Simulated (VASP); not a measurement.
Set up this calculation in VASP 6.6.1, as the native input.

```yaml
Task: single point
Functional: PBE
Potentials_or_basis: VASP PAW PBE potentials, release 64 (K_sv, O, Au, Se)
Cutoff: 520 eV
k_mesh: 3 × 3 × 1
Occupations: gaussian, width 0.1 eV
Spin: no spin polarisation
Dipole_correction: no
Further_INCAR_settings: ALGO = Normal; EDIFF = 1e-06; NBANDS = 52
```

The structure of KAuSe2O8 lies in POSCAR:

```
KAuSe2O8
1.0
    5.0019020000      0.0000000000      0.0000000000
   -2.4063210000      5.2264440000      0.0000000000
    0.0000000000      0.0000000000     17.3371750000
K O Au Se
1 8 1 2
Direct
    0.5059279722      0.4549584765      0.0419898859
    0.8582602572      0.1928062369      0.2485929224
    0.4779921724      0.3834563233      0.1939895052
    0.4688197538      0.9014651262      0.1214505823
    0.3367048487      0.7089784182      0.3120605289
    0.8842076378      0.6985347973      0.3059156985
    0.9775004727      0.8769214785      0.1347832620
    0.9729008619      0.3577156858      0.0844499176
    0.4168880330      0.2628136836      0.3508804635
    0.1812484541      0.7923668559      0.2189520496
    0.8175902668      0.0933301878      0.1611858910
    0.5275108834      0.4876958406      0.2875080283
```

The cell was built by a generator and needn't be a form met in nature.

The input as run:

INCAR

```
SYSTEM = KAuSe2O8
PREC = Accurate ; ENCUT = 520
EDIFF = 1E-6 ; ISMEAR = 0
SIGMA = 0.1 ; LREAL = .False.
LASPH = .True. ; NELM = 100
ALGO = Normal ; ISIF = 2
LWAVE = .False. ; LCHARG = .False.
GGA = PE ; NBANDS = 52
```

KPOINTS

```
regular mesh
0
Gamma
  3 3 1
  0 0 0
```

Potentials or basis: VASP PAW PBE potentials, release 64 (K_sv, O, Au, Se).

Command:

```sh
$ cat potpaw_PBE.64/K_sv/POTCAR potpaw_PBE.64/O/POTCAR potpaw_PBE.64/Au/POTCAR potpaw_PBE.64/Se/POTCAR > POTCAR
$ mpirun -np 1 vasp_std > vasp.out
```

It gave:

The largest force is 5.854 eV/Å. The band gap on the k mesh is 1.21 eV, indirect (least direct gap 1.44 eV).

Caveat: the k mesh is coarse (spacing up to 0.46 Å⁻¹), so the values aren't converged; spin-orbit coupling is left out, which moves the levels of the heavy elements.

It took 2.9 min on 1 thread of Intel(R) Xeon(R) 6975P-C (Granite Rapids), with other jobs on the host, peak memory 0.64 GiB.
